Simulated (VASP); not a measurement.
Computed with PBEsol GGA, VASP's PBE PAW potentials (set 64) (plane waves; VASP 6.6.1).

VASP input:

File KPOINTS:
```
Automatic
0
gamma
9 9 9
0 0 0
```

### POSCAR
```
Rb
1.0
 -2.8437860014   2.8437860014   2.8437860014
  2.8437860014  -2.8437860014   2.8437860014
  2.8437860014   2.8437860014  -2.8437860014
Rb
1
Cart
  0.0000000000   0.0000000000   0.0000000000
```

### INCAR
```
LWAVE  =  .FALSE.
NELM  =  100
SIGMA  =  0.1   # width (eV)
ENCUT  =  520
PREC  =  Accurate
SYSTEM  =  Rb
ISIF  =  2
LCHARG  =  .FALSE.
ISMEAR  =  1
LMAXMIX  =  4   # l cut-off of mixed one-centre charges
LASPH  =  .TRUE.
GGA  =  PS   # PBEsol
ALGO  =  Normal   # blocked Davidson
LREAL  =  .FALSE.
EDIFF  =  1E-7   # SCF stop (eV)
```

POTCAR, in this order: Rb_sv (PBE.64 set). Program: vasp_std.

The run wrote:

### OSZICAR
```
       N       E                     dE             d eps       ncg     rms          rms(c)
DAV:   1     0.475299286315E+02    0.47530E+02   -0.33681E+03   560   0.810E+02
DAV:   2     0.142579147360E+01   -0.46104E+02   -0.45596E+02   624   0.143E+02
DAV:   3    -0.964284285617E+00   -0.23901E+01   -0.23896E+01   768   0.379E+01
DAV:   4    -0.102342062327E+01   -0.59136E-01   -0.59135E-01   912   0.491E+00
DAV:   5    -0.102388183558E+01   -0.46121E-03   -0.46122E-03   808   0.347E-01    0.109E+00
DAV:   6    -0.102367553076E+01    0.20630E-03   -0.21545E-03   920   0.313E-01    0.656E-01
DAV:   7    -0.102406175967E+01   -0.38623E-03   -0.38476E-03   792   0.425E-01    0.500E-02
DAV:   8    -0.102414787993E+01   -0.86120E-04   -0.13230E-04   832   0.121E-01    0.181E-02
DAV:   9    -0.102415482761E+01   -0.69477E-05   -0.66023E-06   896   0.242E-02    0.501E-03
DAV:  10    -0.102415449311E+01    0.33450E-06   -0.30701E-06   880   0.116E-02    0.733E-04
DAV:  11    -0.102415450791E+01   -0.14792E-07   -0.62350E-08   704   0.199E-03
   1 F= -.10241545E+01 E0= -.10238447E+01  d E =-.929544E-03
```

### OUTCAR
```
------------------------ aborting loop because EDIFF is reached ----------------------------------------
  FORCE on cell =-STRESS in cart. coord.  units (eV):
  Direction    XX          YY          ZZ          XY          YZ          ZX
  --------------------------------------------------------------------------------------
  Total       -0.0975327     -0.0975327     -0.0975327      0.0000000     -0.0000000     -0.0000000
  in kB       -1.6986736     -1.6986736     -1.6986736      0.0000000     -0.0000000     -0.0000000
  external PRESSURE =      -1.6986736 kB  Pullay stress =       0.0000000 kB
  volume of cell :       91.99
      direct lattice vectors                 reciprocal lattice vectors
    -2.843786001  2.843786001  2.843786001     0.000000000  0.175821950  0.175821950
     2.843786001 -2.843786001  2.843786001     0.175821950  0.000000000  0.175821950
     2.843786001  2.843786001 -2.843786001     0.175821950  0.175821950  0.000000000
 POSITION                                       TOTAL-FORCE (eV/Angst)
 -----------------------------------------------------------------------------------
      0.00000      0.00000      0.00000         0.000000      0.000000      0.000000
 -----------------------------------------------------------------------------------
    total drift:                               -0.000000     -0.000000     -0.000000
  FREE ENERGIE OF THE ION-ELECTRON SYSTEM (eV)
  ---------------------------------------------------
  free  energy   TOTEN  =        -1.0241545079 eV

  energy  without entropy=       -1.0232249635  energy(sigma->0) =       -1.02384466
```
(Selected blocks of OUTCAR.)

File OUTCAR:
```
 val. band max:       -0.1255605735   @ k =  -0.3333   0.4444   0.1111

 cond. band min:      -0.0778277624   @ k =   0.4444   0.0000   0.0000


 Fermi energy:        -0.0845830397

 k-point     1 :       0.0000    0.0000    0.0000
  band No.  band energies     occupation
      1     -28.9409      2.00000
      2     -12.9887      2.00000
      3     -12.9887      2.00000
      4     -12.9887      2.00000
      5      -2.0370      2.00000
      6       3.5943      0.00000
      7       3.5943      0.00000
      8       3.5943      0.00000

 k-point     2 :       0.1111    0.0000    0.0000
  band No.  band energies     occupation
      1     -28.9404      2.00000
      2     -12.9998      2.00000
      3     -12.9924      2.00000
      4     -12.9887      2.00000
      5      -1.8929      2.00000
      6       3.3503      0.00000
      7       3.4000      0.00000
      8       3.7265      0.00000

 k-point     3 :       0.2222    0.0000    0.0000
  band No.  band energies     occupation
      1     -28.9392      2.00000
      2     -13.0277      2.00000
      3     -13.0016      2.00000
      4     -12.9887      2.00000
      5      -1.4765      2.00000
      6       2.5957      0.00000
      7       3.0246      0.00000
      8       4.1151      0.00000

 k-point     4 :       0.3333    0.0000    0.0000
  band No.  band energies     occupation
      1     -28.9379      2.00000
      2     -13.0587      2.00000
      3     -13.0121      2.00000
      4     -12.9887      2.00000
      5      -0.8364      2.00000
      6       1.7505     -0.00000
      7       2.7040      0.00000
      8       4.3731      0.00000

 k-point     5 :       0.4444    0.0000    0.0000
  band No.  band energies     occupation
      1     -28.9370      2.00000
      2     -13.0787      2.00000
      3     -13.0189      2.00000
      4     -12.9887      2.00000
      5      -0.0778      0.88595
      6       0.9388     -0.00000
      7       2.5296      0.00000
...
```

The compound is Rb in the bcc structure. This cell is one point of a volume scan, at 1.06 of the reference volume.
